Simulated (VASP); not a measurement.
VASP runs on Ti3In3Rh2 (space group P-62m) share one base input (PBEsol GGA, plane waves, VASP's PBE PAW potentials (set 64)) and change the settings named in each case.

**KPOINTS**
```
kpoints
0
Gamma
3 3 6
0 0 0
```

### INCAR
```
ISMEAR  =  -1
ENCUT  =  300   # plane-wave cut-off (eV)
LMAXMIX  =  4
LREAL  =  F   # projection in real space or not
EDIFF  =  1E-6   # SCF stop (eV)
LCHARG  =  F
GGA  =  PS   # PBEsol
LASPH  =  T
SIGMA  =  0.1   # width (eV)
ALGO  =  Normal   # blocked Davidson
ISIF  =  2   # forces and stress, cell fixed
SYSTEM  =  Ti3In3Rh2
PREC  =  Accurate
LWAVE  =  F
NELM  =  100
```

File POSCAR:
```
Ti3In3Rh2
1
    7.2814800000     0.0000000000     0.0000000000
   -3.6407400000     6.3059470000     0.0000000000
    0.0000000000     0.0000000000     3.0741700000
Ti In Rh
3 3 2
Direct
  0.4189350000   0.0000000000   0.5000000000
  0.5810650000   0.5810650000   0.5000000000
  0.0000000000   0.4189350000   0.5000000000
  0.7632750000   0.0000000000   0.0000000000
  0.2367250000   0.2367250000   0.0000000000
  0.0000000000   0.7632750000   0.0000000000
  0.3333330000   0.6666670000   0.0000000000
  0.6666670000   0.3333330000   0.0000000000
```

POTCAR, in this order: Ti_sv In_d Rh_pv (PBE.64 set). Program: vasp_std.

```json
[
 {"change": "base run", "E(σ→0) (eV/atom)": "-6.7731", "pressure (GPa)": "-3.46", "largest force (eV/Å)": "0.026", "−TS (eV)": "-0.1821"},
 {"change": "GGA removed, POTCAR Ti_sv In_d Rh_pv (LDA.64 set)", "E(σ→0) (eV/atom)": "-7.0854", "pressure (GPa)": "-7.17", "largest force (eV/Å)": "0.084", "−TS (eV)": "-0.1883"},
 {"change": "GGA_COMPAT = .FALSE., LNONCOLLINEAR = .TRUE., LSORBIT = .TRUE., MAGMOM = 0.0 0.0 0.0 0.0 0.0 0.0 0.0 0.0 0.0 0.0 0.0 0.0 0.0 0.0 0.0 0.0 0.0 0.0 0.0 0.0 0.0 0.0 0.0 0.0, program vasp_ncl", "E(σ→0) (eV/atom)": "-6.8284", "pressure (GPa)": "-3.46", "largest force (eV/Å)": "0.029", "−TS (eV)": "-0.1821"},
 {"change": "KPOINTS 2×2×3 Γ-centred mesh", "E(σ→0) (eV/atom)": "-6.7630", "pressure (GPa)": "-3.87", "largest force (eV/Å)": "0.017", "−TS (eV)": "-0.2059"}
]
```
 Energies of different potentials or functionals have different zeros.  Unless said otherwise, spin-orbit coupling is left out, though it shifts the bands of the heavy elements here. At 300 eV the pressure can carry a Pulay error.

Left out are runs that ran out of time, are held back, or changed the cell or the kind of run, fixed moments of cells without a moment, rows past the twelfth, gaps on odd meshes, pressures of charged cells and columns that move by less than the noise.

The structure comes from a computed database's Ti3In3Rh2 entry; how it stands against other phases isn't given here. The cell was not relaxed at this level.
